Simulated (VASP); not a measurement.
Here is the system:

```
CELL_PARAMETERS angstrom
      3.24963     0.00000     0.00000
      0.00000     3.24963     0.00000
      0.00000     0.00000    33.43402
ATOMIC_POSITIONS crystal
  Zr 0.00000 0.50000 0.25945
  Zr 0.50000 0.00000 0.32818
  Zr 0.00000 0.50000 0.39691
  Zr 0.50000 0.00000 0.46564
  Zr 0.00000 0.50000 0.53436
  Zr 0.50000 0.00000 0.60309
  Zr 0.00000 0.50000 0.67182
  Zr 0.50000 0.00000 0.74055
  N  0.00000 0.50000 0.32818
  N  0.50000 0.00000 0.25945
  N  0.00000 0.50000 0.46564
  N  0.50000 0.00000 0.39691
  N  0.00000 0.50000 0.60309
  N  0.50000 0.00000 0.53436
  N  0.00000 0.50000 0.74055
  N  0.50000 0.00000 0.67182
```

Computed with PBE GGA, VASP's PBE PAW potentials (set 64) (plane waves; VASP 6.6.1). Settings: PREC = Normal, EDIFF = 1E-5, 450 eV cut-off, 9×9×1 Γ-centred mesh, first-order Methfessel-Paxton smearing of 0.10 eV, potentials Zr_sv N.

Task: The ions are relaxed. Predict the relaxed structure.

Result: 
```
CELL_PARAMETERS angstrom
      3.24963     0.00000     0.00000
      0.00000     3.24963     0.00000
      0.00000     0.00000    33.43402
ATOMIC_POSITIONS crystal
  Zr 0.00000 0.50000 0.26280
  Zr 0.50000 0.00000 0.32837
  Zr 0.00000 0.50000 0.39626
  Zr 0.50000 0.00000 0.46626
  Zr 0.00000 0.50000 0.53374
  Zr 0.50000 0.00000 0.60374
  Zr 0.00000 0.50000 0.67163
  Zr 0.50000 0.00000 0.73720
  N  0.00000 0.50000 0.32758
  N  0.50000 0.00000 0.25734
  N  0.00000 0.50000 0.46469
  N  0.50000 0.00000 0.39751
  N  0.00000 0.50000 0.60249
  N  0.50000 0.00000 0.53531
  N  0.00000 0.50000 0.74266
  N  0.50000 0.00000 0.67242
```

Task: How much energy does the relaxation gain?

Result: The energy (σ→0) changes by -22.3 meV/atom, in 10 ionic steps.

The cell is a thin slab with vacuum, built from ZrN (rock salt): (100) face.
